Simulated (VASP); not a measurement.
Input for VASP

**INCAR**
```
SYSTEM = KF
PREC = Accurate
ENCUT = 520
EDIFF = 1E-6
NELM = 100
ALGO = Normal
LREAL = .FALSE.
LASPH = .TRUE.
ISMEAR = 0
SIGMA = 0.05
GGA = PE
LWAVE = .FALSE.
LCHARG = .FALSE.
ISIF = 2
```

KPOINTS:
```
Automatic mesh
0
Gamma
6 6 6
0 0 0
```

### POSCAR
```
KF
1
    0.0000000000     2.7285000000     2.7285000000
    2.7285000000     0.0000000000     2.7285000000
    2.7285000000     2.7285000000     0.0000000000
K F
1 1
Cartesian
  0.0000000000   0.0000000000   0.0000000000
  0.5000000000   0.5000000000   0.5000000000
```

POTCAR, in this order: K_sv F (PBE.64 set). Program: vasp_std.

What VASP printed:

File standard output:
```
 POSCAR found type information on POSCAR K F
 POSCAR found :  2 types and       2 ions
 Reading from existing POTCAR
 Reading from existing POTCAR
 LDA part: xc-table for (Slater+PW92), standard interpolation

 -----------------------------------------------------------------------------
|                                                                             |
|           W    W    AA    RRRRR   N    N  II  N    N   GGGG   !!!           |
|           W    W   A  A   R    R  NN   N  II  NN   N  G    G  !!!           |
|           W    W  A    A  R    R  N N  N  II  N N  N  G       !!!           |
|           W WW W  AAAAAA  RRRRR   N  N N  II  N  N N  G  GGG   !            |
|           WW  WW  A    A  R   R   N   NN  II  N   NN  G    G                |
|           W    W  A    A  R    R  N    N  II  N    N   GGGG   !!!           |
|                                                                             |
|     The distance between some ions is very small. Please check the          |
|     nearest-neighbor list in the OUTCAR file.                               |
|     I HOPE YOU KNOW WHAT YOU ARE DOING!                                     |
|                                                                             |
 -----------------------------------------------------------------------------

 POSCAR, INCAR and KPOINTS ok, starting setup
 WAVECAR not read
 entering main loop
       N       E                     dE             d eps       ncg     rms          rms(c)
DAV:   1     0.212531545024E+03    0.21253E+03   -0.94514E+03   776   0.131E+03
DAV:   2     0.902169662807E+02   -0.12231E+03   -0.11537E+03   908   0.376E+02
DAV:   3     0.831259267007E+02   -0.70910E+01   -0.70053E+01   960   0.814E+01
DAV:   4     0.828444337635E+02   -0.28149E+00   -0.28136E+00  1056   0.157E+01
DAV:   5     0.828391470469E+02   -0.52867E-02   -0.52865E-02  1024   0.185E+00    0.142E+02
DAV:   6     0.834643100880E+02    0.62516E+00   -0.32479E+00   932   0.198E+01    0.818E+01
DAV:   7     0.826903433724E+02   -0.77397E+00   -0.40276E+00  1160   0.176E+01    0.148E+01
DAV:   8     0.826689821776E+02   -0.21361E-01   -0.12234E-01   912   0.445E+00    0.260E+00
DAV:   9     0.827052554975E+02    0.36273E-01   -0.75210E-02   860   0.309E+00    0.172E+00
DAV:  10     0.827049858231E+02   -0.26967E-03   -0.70161E-03   912   0.894E-01    0.286E-01
DAV:  11     0.827048169598E+02   -0.16886E-03   -0.20359E-03  1220   0.394E-01    0.179E-01
DAV:  12     0.827047587336E+02   -0.58226E-04   -0.85700E-05   880   0.125E-01    0.269E-02
DAV:  13     0.827047546634E+02   -0.40703E-05   -0.20825E-05   884   0.641E-02    0.269E-02
DAV:  14     0.827047549822E+02    0.31888E-06   -0.15304E-06   836   0.175E-02
   1 F= 0.82704755E+02 E0= 0.82704755E+02  d E =-.655824E-12
```

**OUTCAR**
```
------------------------ aborting loop because EDIFF is reached ----------------------------------------
  FORCE on cell =-STRESS in cart. coord.  units (eV):
  Direction    XX          YY          ZZ          XY          YZ          ZX
  --------------------------------------------------------------------------------------
  Total      109.7547977    109.7547977    109.7547977    109.5422741    109.5422741    109.5422741
  in kB     4328.4482156   4328.4482156   4328.4482156   4320.0668258   4320.0668258   4320.0668258
  external PRESSURE =    4328.4482156 kB  Pullay stress =       0.0000000 kB
  volume of cell :       40.63
      direct lattice vectors                 reciprocal lattice vectors
     0.000000000  2.728500000  2.728500000    -0.183250870  0.183250870  0.183250870
     2.728500000  0.000000000  2.728500000     0.183250870 -0.183250870  0.183250870
     2.728500000  2.728500000  0.000000000     0.183250870  0.183250870 -0.183250870
  FREE ENERGIE OF THE ION-ELECTRON SYSTEM (eV)
  ---------------------------------------------------
  free  energy   TOTEN  =        82.7047549822 eV

  energy  without entropy=       82.7047549822  energy(sigma->0) =       82.70475498
```
(Selected blocks of OUTCAR.)

From input and log, find the fault in this run and mend it.

The cause: fractional coordinates stand under the word Cartesian. The run ends without an error. Against the sound run, the energy per atom (σ→0) rises by 45.502 eV/atom; the pressure rises by 433.38 GPa; the band gap drops by 5.30 eV. To mend it, correct POSCAR.
**POSCAR**
```
KF
1
    0.0000000000     2.7285000000     2.7285000000
    2.7285000000     0.0000000000     2.7285000000
    2.7285000000     2.7285000000     0.0000000000
K F
1 1
Direct
  0.0000000000   0.0000000000   0.0000000000
  0.5000000000   0.5000000000   0.5000000000
```
The mended run (PBE GGA, plane waves, VASP's PBE PAW potentials (set 64)) converges, and its OSZICAR ends with
```
   1 F= -.82988337E+01 E0= -.82988337E+01  d E =-.661567E-21
```

The compound is KF in the rock salt structure. The cell was not relaxed at this level, atoms are displaced from their ideal sites.
